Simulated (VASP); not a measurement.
These are LDA (Ceperley-Alder, Perdew-Zunger), VASP's LDA PAW potentials (set 64) (plane waves; VASP 6.6.1) values and carry that method's errors.

The input files of a VASP run:

### KPOINTS
```
Automatic mesh
0
Gamma
7 7 7
0 0 0
```

INCAR:
```
SYSTEM=InP
PREC=Accurate; ENCUT=400; LREAL=F
LASPH=T
EDIFF=1E-8; NELM=100; ALGO=Normal
LMAXMIX=4
ISMEAR=0; SIGMA=0.05
IBRION=1; NSW=30; ISIF=2
EDIFFG=-0.001
LWAVE=F; LCHARG=F
```

File POSCAR:
```
InP
1
    0.0000000000     2.9522203290     2.9522203290
    2.9522203290     0.0000000000     2.9522203290
    2.9522203290     2.9522203290     0.0000000000
In P
1 1
Direct
  0.0000000000   0.0000000000   0.0000000000
  0.2500000000   0.2500000000   0.2500000000
```

POTCAR, in this order: In_d P (LDA.64 set). Program: vasp_std.

The resulting files:

OSZICAR:
```
       N       E                     dE             d eps       ncg     rms          rms(c)
DAV:   1     0.102330340153E+03    0.10233E+03   -0.75907E+03   520   0.130E+03
DAV:   2    -0.259333424541E+01   -0.10492E+03   -0.10139E+03   550   0.293E+02
DAV:   3    -0.988264121165E+01   -0.72893E+01   -0.72453E+01   680   0.856E+01
DAV:   4    -0.100678408635E+02   -0.18520E+00   -0.18511E+00   597   0.157E+01
DAV:   5    -0.100779779469E+02   -0.10137E-01   -0.10137E-01   779   0.309E+00    0.561E+00
DAV:   6    -0.969720611260E+01    0.38077E+00   -0.70359E-01   766   0.151E+01    0.341E+00
DAV:   7    -0.965827527647E+01    0.38931E-01   -0.16403E-01   718   0.349E+00    0.113E+00
DAV:   8    -0.965301284034E+01    0.52624E-02   -0.13385E-02   703   0.160E+00    0.396E-01
DAV:   9    -0.965270939607E+01    0.30344E-03   -0.15585E-03   665   0.588E-01    0.183E-01
DAV:  10    -0.965271394585E+01   -0.45498E-05   -0.14461E-04   638   0.981E-02    0.114E-01
DAV:  11    -0.965271771774E+01   -0.37719E-05   -0.21268E-05   787   0.551E-02    0.244E-02
DAV:  12    -0.965271641136E+01    0.13064E-05   -0.69313E-06   635   0.536E-02    0.153E-02
DAV:  13    -0.965271637475E+01    0.36605E-07   -0.33140E-07   644   0.534E-03    0.139E-02
DAV:  14    -0.965271631895E+01    0.55803E-07   -0.11364E-07   665   0.508E-03    0.395E-03
DAV:  15    -0.965271630826E+01    0.10689E-07   -0.38120E-08   565   0.171E-03    0.139E-03
DAV:  16    -0.965271630826E+01    0.20464E-11   -0.82160E-10   290   0.231E-04
   1 F= -.96527163E+01 E0= -.96527163E+01  d E =-.965272E+01
```

File OUTCAR:
```
------------------------ aborting loop because EDIFF is reached ----------------------------------------
  FORCE on cell =-STRESS in cart. coord.  units (eV):
  Direction    XX          YY          ZZ          XY          YZ          ZX
  --------------------------------------------------------------------------------------
  Total       -0.8263058     -0.8263058     -0.8263058      0.0000000     -0.0000000      0.0000000
  in kB      -25.7261682    -25.7261682    -25.7261682      0.0000000     -0.0000000      0.0000000
  external PRESSURE =     -25.7261682 kB  Pullay stress =       0.0000000 kB
  volume of cell :       51.46
      direct lattice vectors                 reciprocal lattice vectors
     0.000000000  2.952220329  2.952220329    -0.169364053  0.169364053  0.169364053
     2.952220329  0.000000000  2.952220329     0.169364053 -0.169364053  0.169364053
     2.952220329  2.952220329  0.000000000     0.169364053  0.169364053 -0.169364053
  FREE ENERGIE OF THE ION-ELECTRON SYSTEM (eV)
  ---------------------------------------------------
  free  energy   TOTEN  =        -9.6527163083 eV

  energy  without entropy=       -9.6527163082  energy(sigma->0) =       -9.65271631

 reached required accuracy - stopping structural energy minimisation
```
(Selected blocks of OUTCAR.)

The compound is InP in the zinc blende structure. This cell is one point of a volume scan, at 1.04 of the reference volume.
